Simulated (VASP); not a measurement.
Computed with r2SCAN meta-GGA, VASP's PBE PAW potentials (set 64) (plane waves; VASP 6.6.1).

VASP ran on this input.

### POSCAR
```
InSb
1.0
  0.0000000000   3.2400000000   3.2400000000
  3.2400000000   0.0000000000   3.2400000000
  3.2400000000   3.2400000000   0.0000000000
In Sb
1 1
Cartesian
  0.0000000000   0.0000000000   0.0000000000
  1.6200000000   1.6200000000   1.6200000000
```

INCAR:
```
SYSTEM = InSb
PREC = Accurate
ENCUT = 520
EDIFF = 1E-6
NELM = 100
ALGO = Normal
LREAL = .FALSE.
LASPH = .TRUE.
ISMEAR = 0
SIGMA = 0.05
METAGGA = R2SCAN
LMIXTAU = .TRUE.
LMAXMIX = 4
LWAVE = .FALSE.
LCHARG = .FALSE.
IBRION = 2
ISIF = 3
NSW = 60
EDIFFG = -0.01
```

KPOINTS:
```
Automatic mesh
0
Gamma
6 6 6
0 0 0
```

POTCAR, in this order: In_d Sb (PBE.64 set). Program: vasp_std.

Output

OUTCAR:
```
 ion  position               nearest neighbor table
   1  0.000  0.000  0.000-   2 2.81   2 2.81   2 2.81   2 2.81
   2  0.250  0.250  0.250-   1 2.81   1 2.81   1 2.81   1 2.81
  LATTYP: Found a face centered cubic cell.
 ALAT       =     6.4800000000
 Subroutine PRICEL returns:
 Original cell was already a primitive cell.
 Subroutine GETGRP returns: Found 24 space group operations
The static configuration has the point symmetry T_d .
The dynamic configuration has the point symmetry T_d .
 Subroutine INISYM returns: Found 24 space group operations
 Subroutine IBZKPT returns following result:
 Found     16 irreducible k-points:

 Following reciprocal coordinates:
            Coordinates               Weight
  0.000000  0.000000  0.000000      1.000000
  0.166667  0.000000  0.000000      8.000000
  0.333333  0.000000  0.000000      8.000000
  0.500000  0.000000  0.000000      4.000000
  0.166667  0.166667  0.000000      6.000000
  0.333333  0.166667  0.000000     24.000000
  0.500000  0.166667  0.000000     24.000000
 -0.333333  0.166667  0.000000     24.000000
 -0.166667  0.166667  0.000000     12.000000
  0.333333  0.333333  0.000000      6.000000
  0.500000  0.333333  0.000000     24.000000
 -0.333333  0.333333  0.000000     12.000000
  0.500000  0.500000  0.000000      3.000000
  0.500000  0.333333  0.166667     24.000000
 -0.333333  0.333333  0.166667     24.000000
 -0.333333  0.500000  0.166667     12.000000
   k-points           NKPTS =     16   k-points in BZ     NKDIM =     16   number of bands    NBANDS=     13
   number of dos      NEDOS =    301   number of ions     NIONS =      2
   total plane-waves  NPLWV =  46656
   dimension x,y,z NGX =    36 NGY =   36 NGZ =   36
   dimension x,y,z NGXF=    72 NGYF=   72 NGZF=   72
   ions per type =               1   1
   PREC   = accura    normal or accurate (medium, high low for compatibility)
   ISTART =      0    job   : 0-new  1-cont  2-samecut
...
```

**OSZICAR**
```
       N       E                     dE             d eps       ncg     rms          rms(c)
DAV:   1     0.709560146362E+02    0.70956E+02   -0.83272E+03   416   0.142E+03
DAV:   2    -0.440997767682E+02   -0.11506E+03   -0.11189E+03   436   0.309E+02
DAV:   3    -0.515920073274E+02   -0.74922E+01   -0.73534E+01   546   0.887E+01
DAV:   4    -0.518099629348E+02   -0.21796E+00   -0.21786E+00   504   0.178E+01
DAV:   5    -0.518205458490E+02   -0.10583E-01   -0.10583E-01   611   0.307E+00    0.545E+00
DAV:   6    -0.487470618254E+02    0.30735E+01   -0.17155E+00   491   0.291E+01    0.294E+00
DAV:   7    -0.486478201230E+02    0.99242E-01   -0.52700E-01   421   0.108E+01    0.147E+00
DAV:   8    -0.487845060127E+02   -0.13669E+00   -0.37428E-01   431   0.704E+00    0.960E-01
DAV:   9    -0.487139002665E+02    0.70606E-01   -0.38483E-02   426   0.268E+00    0.630E-01
DAV:  10    -0.487236957075E+02   -0.97954E-02   -0.79827E-03   456   0.102E+00    0.103E+00
DAV:  11    -0.487331924114E+02   -0.94967E-02   -0.36457E-02   429   0.174E+00    0.323E-01
DAV:  12    -0.487351082949E+02   -0.19159E-02   -0.62617E-03   486   0.535E-01    0.229E-01
DAV:  13    -0.487356061006E+02   -0.49781E-03   -0.21009E-04   477   0.127E-01    0.272E-01
DAV:  14    -0.487347298960E+02    0.87620E-03   -0.32782E-04   451   0.154E-01    0.314E-01
DAV:  15    -0.487330908984E+02    0.16390E-02   -0.73872E-04   421   0.216E-01    0.710E-01
DAV:  16    -0.487332293724E+02   -0.13847E-03   -0.11359E-03   421   0.428E-01    0.182E+00
DAV:  17    -0.487349276796E+02   -0.16983E-02   -0.13831E-03   416   0.530E-01    0.727E-01
DAV:  18    -0.487357208381E+02   -0.79316E-03   -0.15713E-03   426   0.443E-01    0.101E-01
DAV:  19    -0.487356604653E+02    0.60373E-04   -0.65173E-05   531   0.935E-02    0.558E-02
DAV:  20    -0.487357430330E+02   -0.82568E-04   -0.11929E-04   416   0.133E-01    0.269E-02
DAV:  21    -0.487357418811E+02    0.11519E-05   -0.35009E-05   444   0.707E-02    0.163E-02
DAV:  22    -0.487357450353E+02   -0.31542E-05   -0.31496E-06   476   0.207E-02    0.150E-02
DAV:  23    -0.487357461611E+02   -0.11258E-05   -0.12353E-06   303   0.138E-02    0.533E-03
DAV:  24    -0.487357460617E+02    0.99355E-07   -0.26704E-07   223   0.597E-03
   1 F= -.48735746E+02 E0= -.48735745E+02  d E =-.487357E+02
       N       E                     dE             d eps       ncg     rms          rms(c)
DAV:   1    -0.491190295561E+02   -0.38328E+00   -0.10806E+01   521   0.713E+01    0.391E+00
DAV:   2    -0.487957078208E+02    0.32332E+00   -0.68841E-01   516   0.184E+01    0.146E+00
DAV:   3    -0.487371859611E+02    0.58522E-01   -0.16885E-01   504   0.873E+00    0.597E-01
DAV:   4    -0.487465991918E+02   -0.94132E-02   -0.17960E-02   424   0.132E+00    0.726E-01
DAV:   5    -0.487459817019E+02    0.61749E-03   -0.12235E-03   510   0.338E-01    0.814E-01
DAV:   6    -0.487421085038E+02    0.38732E-02   -0.10007E-02   431   0.624E-01    0.128E+00
DAV:   7    -0.487252463675E+02    0.16862E-01   -0.39291E-02   416   0.229E+00    0.291E+00
DAV:   8    -0.487391908999E+02   -0.13945E-01   -0.63214E-03   416   0.107E+00    0.455E-01
DAV:   9    -0.487461173849E+02   -0.69265E-02   -0.12588E-02   424   0.139E+00    0.262E+00
DAV:  10    -0.487459208098E+02    0.19658E-03   -0.39380E-04   626   0.190E-01    0.276E+00
DAV:  11    -0.487459510199E+02   -0.30210E-04   -0.40919E-06   451   0.214E-02    0.275E+00
DAV:  12    -0.487460972825E+02   -0.14626E-03   -0.17453E-03   434   0.678E-01    0.611E-01
DAV:  13    -0.487460441214E+02    0.53161E-04   -0.23275E-04   561   0.128E-01    0.171E-01
DAV:  14    -0.487460486726E+02   -0.45512E-05   -0.22531E-05   501   0.312E-02    0.197E-01
DAV:  15    -0.487460588121E+02   -0.10140E-04   -0.90809E-06   421   0.310E-02    0.904E-02
DAV:  16    -0.487460648470E+02   -0.60349E-05   -0.24247E-06   416   0.276E-02    0.244E-02
DAV:  17    -0.487460630974E+02    0.17495E-05   -0.65067E-07   283   0.106E-02    0.782E-03
DAV:  18    -0.487460649050E+02   -0.18075E-05   -0.21728E-07   228   0.687E-03    0.326E-03
DAV:  19    -0.487460631326E+02    0.17724E-05   -0.23119E-07   238   0.679E-03    0.128E-03
DAV:  20    -0.487460647619E+02   -0.16293E-05   -0.12609E-07   208   0.509E-03    0.734E-04
DAV:  21    -0.487460644751E+02    0.28686E-06   -0.12294E-08   208   0.162E-03
   2 F= -.48746064E+02 E0= -.48745883E+02  d E =-.103184E-01
       N       E                     dE             d eps       ncg     rms          rms(c)
DAV:   1    -0.487795168065E+02   -0.33452E-01   -0.84870E-01   516   0.185E+01    0.122E+00
DAV:   2    -0.487515283965E+02    0.27988E-01   -0.64677E-02   506   0.591E+00    0.400E-01
DAV:   3    -0.487471623594E+02    0.43660E-02   -0.11290E-02   506   0.230E+00    0.212E-01
DAV:   4    -0.487474438110E+02   -0.28145E-03   -0.25478E-03   421   0.527E-01    0.178E-01
DAV:   5    -0.487466531461E+02    0.79066E-03   -0.22349E-03   416   0.512E-01    0.664E-02
DAV:   6    -0.487465912508E+02    0.61895E-04   -0.40253E-03   416   0.727E-01    0.372E-02
DAV:   7    -0.487476532494E+02   -0.10620E-02   -0.52910E-04   416   0.234E-01    0.242E-02
DAV:   8    -0.487477282332E+02   -0.74984E-04   -0.79642E-05   426   0.991E-02    0.139E-02
DAV:   9    -0.487477439199E+02   -0.15687E-04   -0.14519E-05   436   0.498E-02    0.711E-03
DAV:  10    -0.487477442721E+02   -0.35217E-06   -0.77713E-07   358   0.984E-03
   3 F= -.48747744E+02 E0= -.48747541E+02  d E =-.119982E-01
```

File OUTCAR:
```
------------------------ aborting loop because EDIFF is reached ----------------------------------------
  FORCE on cell =-STRESS in cart. coord.  units (eV):
  Direction    XX          YY          ZZ          XY          YZ          ZX
  --------------------------------------------------------------------------------------
  Total        0.0082898      0.0082898      0.0082898      0.0000000      0.0000000      0.0000000
  in kB        0.1883988      0.1883988      0.1883988      0.0000000      0.0000000      0.0000000
  external PRESSURE =       0.1883988 kB  Pullay stress =       0.0000000 kB
  volume of cell :       70.50
      direct lattice vectors                 reciprocal lattice vectors
     0.000000000  3.278809154  3.278809154    -0.152494389  0.152494389  0.152494389
     3.278809154  0.000000000  3.278809154     0.152494389 -0.152494389  0.152494389
     3.278809154  3.278809154  0.000000000     0.152494389  0.152494389 -0.152494389
  FREE ENERGIE OF THE ION-ELECTRON SYSTEM (eV)
  ---------------------------------------------------
  free  energy   TOTEN  =       -48.7477442721 eV

  energy  without entropy=      -48.7473372163  energy(sigma->0) =      -48.74754074

 reached required accuracy - stopping structural energy minimisation
```
(Selected blocks of OUTCAR.)

File CONTCAR:
```
InSb
   1.00000000000000
     0.0000000000000000    3.2788091543972553    3.2788091543972553
     3.2788091543972553    0.0000000000000000    3.2788091543972553
     3.2788091543972553    3.2788091543972553    0.0000000000000000
  In              Sb
     1     1
Direct
     0.0000000000000000    0.0000000000000000    0.0000000000000000
     0.2500000000000000    0.2500000000000000    0.2500000000000000
```

### OUTCAR
```
 val. band max:        4.5647387494   @ k =   0.0000   0.0000   0.0000

 cond. band min:       5.3109489386   @ k =   0.5000   0.0000   0.0000


 Fermi energy:         4.5767233411

 k-point     1 :       0.0000    0.0000    0.0000
  band No.  band energies     occupation
      1     -10.4805      2.00000
      2     -10.4805      2.00000
      3     -10.4805      2.00000
      4     -10.3894      2.00000
      5     -10.3894      2.00000
      6      -6.3392      2.00000
      7       4.5483      1.57826
      8       4.5483      1.57818
      9       4.5483      1.57818
     10       4.5647      1.26537
     11       7.7672      0.00000
     12       7.7673      0.00000
     13       7.7673      0.00000

 k-point     2 :       0.1667    0.0000    0.0000
  band No.  band energies     occupation
      1     -10.4916      2.00000
      2     -10.4752      2.00000
      3     -10.4752      2.00000
      4     -10.3896      2.00000
      5     -10.3896      2.00000
      6      -6.0895      2.00000
      7       2.1329      2.00000
      8       4.2226      2.00000
      9       4.2226      2.00000
     10       5.7262      0.00000
     11       8.2192      0.00000
     12       8.2192      0.00000
     13       8.5279      0.00000

 k-point     3 :       0.3333    0.0000    0.0000
  band No.  band energies     occupation
      1     -10.5136      2.00000
      2     -10.4659      2.00000
      3     -10.4659      2.00000
      4     -10.3890      2.00000
      5     -10.3890      2.00000
      6      -5.4469      2.00000
      7      -0.0506      2.00000
      8       3.7457      2.00000
      9       3.7457      2.00000
     10       5.4702      0.00000
     11       8.6361      0.00000
     12       8.6361      0.00000
     13      10.6513      0.00000

 k-point     4 :       0.5000    0.0000    0.0000
  band No.  band energies     occupation
      1     -10.5243      2.00000
      2     -10.4618      2.00000
      3     -10.4618      2.00000
...
```

Energy and stress use the plane-wave basis of the starting cell. Unless said otherwise, spin-orbit coupling is left out, though it shifts the bands of the heavy elements here.

The compound is InSb in the zinc blende structure. This run relaxes it. The printed band edges don't give its gap: 18 electrons fill nine bands, but smearing partly fills the tenth at Γ, so VASP takes this conduction state (4.5647 eV) for the valence band maximum. The ninth band's top at Γ lies just below it, at 4.5483 eV. Symmetry was kept, so distortions that lower it aren't found.
